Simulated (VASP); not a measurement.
Method: PBE GGA, VASP's PBE PAW potentials (set 64) (plane waves; VASP 6.6.1).

A VASP calculation is set up with these files.

INCAR:
```
SYSTEM=TiC
PREC=Accurate; ENCUT=600; LREAL=.FALSE.
LASPH=.TRUE.
EDIFF=1E-7; NELM=100; ALGO=Normal
LMAXMIX=4
ISMEAR=1; SIGMA=0.1
GGA=PE
ISIF=2
LWAVE=.FALSE.; LCHARG=.FALSE.
```

KPOINTS:
```
Automatic mesh
0
Gamma
14 14 14
0 0 0
```

**POSCAR**
```
TiC
1
    0.0000000000     2.1671076671     2.1671076671
    2.1671076671     0.0000000000     2.1671076671
    2.1671076671     2.1671076671    -0.0000000000
Ti C
1 1
Direct
 -0.0346083405   0.0346083405   0.0346083405
  0.5000000000   0.5000000000   0.5000000000
```

POTCAR, in this order: Ti_sv C (PBE.64 set). Program: vasp_std.

What VASP printed:

File OSZICAR:
```
       N       E                     dE             d eps       ncg     rms          rms(c)
DAV:   1     0.120129046901E+03    0.12013E+03   -0.86648E+03  5856   0.176E+03
DAV:   2    -0.130614050508E+02   -0.13319E+03   -0.12667E+03  6032   0.404E+02
DAV:   3    -0.237207300888E+02   -0.10659E+02   -0.10212E+02  8076   0.102E+02
DAV:   4    -0.242195551420E+02   -0.49883E+00   -0.49819E+00  7528   0.210E+01
DAV:   5    -0.242345700143E+02   -0.15015E-01   -0.15014E-01  8108   0.339E+00    0.189E+01
DAV:   6    -0.192326100967E+02    0.50020E+01   -0.31937E+01  7008   0.707E+01    0.708E+00
DAV:   7    -0.186448678175E+02    0.58774E+00   -0.47110E+00  6868   0.282E+01    0.495E+00
DAV:   8    -0.186092050919E+02    0.35663E-01   -0.16536E-01  6740   0.554E+00    0.284E+00
DAV:   9    -0.186131121956E+02   -0.39071E-02   -0.13550E-01  6532   0.459E+00    0.809E-01
DAV:  10    -0.186098127424E+02    0.32995E-02   -0.16729E-02  8428   0.185E+00    0.526E-01
DAV:  11    -0.186085678571E+02    0.12449E-02   -0.56935E-03  6388   0.120E+00    0.125E-01
DAV:  12    -0.186085674171E+02    0.44002E-06   -0.35855E-04  6872   0.256E-01    0.317E-02
DAV:  13    -0.186085513506E+02    0.16067E-04   -0.26752E-05  8536   0.803E-02    0.815E-03
DAV:  14    -0.186085497146E+02    0.16360E-05   -0.12826E-06  6988   0.118E-02    0.242E-03
DAV:  15    -0.186085497157E+02   -0.11928E-08   -0.21157E-07  5960   0.578E-03
   1 F= -.18608550E+02 E0= -.18608504E+02  d E =-.135731E-03
```

### OUTCAR
```
------------------------ aborting loop because EDIFF is reached ----------------------------------------
  FORCE on cell =-STRESS in cart. coord.  units (eV):
  Direction    XX          YY          ZZ          XY          YZ          ZX
  --------------------------------------------------------------------------------------
  Total        0.8732778      0.0498452      0.0498452      0.0000000      0.0000000      0.0000000
  in kB       68.7371525      3.9234011      3.9234011      0.0000000      0.0000000      0.0000000
  external PRESSURE =      25.5279849 kB  Pullay stress =       0.0000000 kB
  volume of cell :       20.36
      direct lattice vectors                 reciprocal lattice vectors
     0.000000000  2.167107667  2.167107667    -0.230722270  0.230722270  0.230722270
     2.167107667  0.000000000  2.167107667     0.230722270 -0.230722270  0.230722270
     2.167107667  2.167107667  0.000000000     0.230722270  0.230722270 -0.230722270
 POSITION                                       TOTAL-FORCE (eV/Angst)
 -----------------------------------------------------------------------------------
      0.15000      2.16711      2.16711        -1.364217      0.000000      0.000000
      2.16711      2.16711      2.16711         1.364217      0.000000      0.000000
 -----------------------------------------------------------------------------------
    total drift:                               -0.000035      0.000000      0.000000
  FREE ENERGIE OF THE ION-ELECTRON SYSTEM (eV)
  ---------------------------------------------------
  free  energy   TOTEN  =       -18.6085497157 eV

  energy  without entropy=      -18.6084139849  energy(sigma->0) =      -18.60850447
```
(Selected blocks of OUTCAR.)

The compound is TiC in the rock salt structure. This cell was strained or had an atom moved on purpose.
